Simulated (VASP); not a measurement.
OSZICAR of a VASP run on EuS (rock salt):

OSZICAR:
```
       N       E                     dE             d eps       ncg     rms          rms(c)
DAV:   1     0.667039718785E+02    0.66704E+02   -0.60631E+03   686   0.112E+03
DAV:   2    -0.413552709552E+01   -0.70839E+02   -0.65385E+02   983   0.273E+02
DAV:   3    -0.100671481538E+02   -0.59316E+01   -0.56975E+01  1012   0.641E+01
DAV:   4    -0.101879766804E+02   -0.12083E+00   -0.12058E+00  1068   0.762E+00
DAV:   5    -0.101893809618E+02   -0.14043E-02   -0.14033E-02   983   0.779E-01    0.146E+01
DAV:   6    -0.991079858382E+01    0.27858E+00   -0.83146E-01  1028   0.571E+00    0.102E+01
DAV:   7    -0.994028982848E+01   -0.29491E-01   -0.20943E-01  1094   0.320E+00    0.297E+00
DAV:   8    -0.994523651052E+01   -0.49467E-02   -0.29552E-02   984   0.121E+00    0.119E-01
DAV:   9    -0.994606440918E+01   -0.82790E-03   -0.10677E-03   876   0.288E-01    0.133E-01
DAV:  10    -0.994682419104E+01   -0.75978E-03   -0.12429E-03   772   0.267E-01    0.792E-02
DAV:  11    -0.994682518502E+01   -0.99398E-06   -0.88387E-05   982   0.801E-02    0.219E-02
DAV:  12    -0.994682734731E+01   -0.21623E-05   -0.72085E-06   879   0.211E-02    0.228E-02
DAV:  13    -0.994682811723E+01   -0.76992E-06   -0.19613E-06   894   0.122E-02    0.466E-03
DAV:  14    -0.994682821376E+01   -0.96527E-07   -0.35199E-07   985   0.426E-03
   1 F= -.99468282E+01 E0= -.99468282E+01  d E =-.162139E-13
```

Problem. Which electronic solver shows in the log?

Solution. It is blocked Davidson (ALGO = Normal, or the opening steps of other solvers). The INCAR had ALGO = Normal.

Problem. Can the final energy be trusted as converged?

Solution. Self-consistency was reached. It stopped with EDIFF = 1E-7, NELM = 100 (RPBE GGA, plane waves, VASP's PBE PAW potentials (set 64)). The 4f electrons are frozen in the core of the lanthanide potential, so 4f levels, which can set the real gap, and their magnetism are missing.

The compound is EuS in the rock salt structure. This cell is one point of a volume scan, at 0.94 of the reference volume.
